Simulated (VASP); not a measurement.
Computed with PBE GGA, VASP's PBE PAW potentials (set 64) (plane waves; VASP).

Input for VASP

File KPOINTS:
```
Automatic mesh
0
Gamma
7 7 1
0 0 0
```

POSCAR:
```
MoSe2
1
    3.3231709385     0.0000000000    -0.0000000000
   -1.6615854692     2.8779503762     0.0000000000
   -0.0000000000     0.0000000000    19.2494521692
Mo Se
1 2
Direct
  0.6666670000   0.3333330000   0.5000000000
  0.3333330000   0.6666670000   0.4132310305
  0.3333330000   0.6666670000   0.5867689695
```

### INCAR
```
# general
SYSTEM   =  MoSe2
PREC     =  Accurate
ENCUT    =  400
LREAL    =  .FALSE.
LASPH    =  .TRUE.

# electronic loop
EDIFF    =  1E-6
NELM     =  100
ALGO     =  Normal
LMAXMIX  =  4

# smearing
ISMEAR   =  0
SIGMA    =  0.05

# functional
GGA      =  PE

# ions
IBRION   =  2
NSW      =  60
ISIF     =  4
EDIFFG   =  -0.02

# output
LWAVE    =  .FALSE.
LCHARG   =  .FALSE.
```

POTCAR, in this order: Mo_sv Se (PBE.64 set). Program: vasp_std.

The cell holds a wide vacuum, so values per volume refer to the whole cell.

Q: Estimate the energy per atom (σ→0).

A: 
```yaml
energy per atom (σ→0): -642.8 kJ/mol-atom
```

OSZICAR:
```
...
DAV:  16    -0.199865028699E+02   -0.51793E-04   -0.91189E-06   289   0.116E-02    0.386E-03
DAV:  17    -0.199865224531E+02   -0.19583E-04   -0.31385E-06   265   0.509E-03    0.139E-03
DAV:  18    -0.199865340409E+02   -0.11588E-04   -0.35507E-07   215   0.239E-03    0.215E-03
DAV:  19    -0.199865557442E+02   -0.21703E-04   -0.19906E-06   256   0.525E-03    0.150E-03
DAV:  20    -0.199865608509E+02   -0.51066E-05   -0.29118E-07   240   0.163E-03    0.941E-04
DAV:  21    -0.199865627108E+02   -0.18599E-05   -0.10834E-07   196   0.122E-03    0.724E-05
DAV:  22    -0.199865631269E+02   -0.41612E-06   -0.17297E-08   145   0.414E-04
   1 F= -.19986563E+02 E0= -.19986563E+02  d E =-.199866E+02
```

The cell is a sheet with vacuum, built from a generated structure.
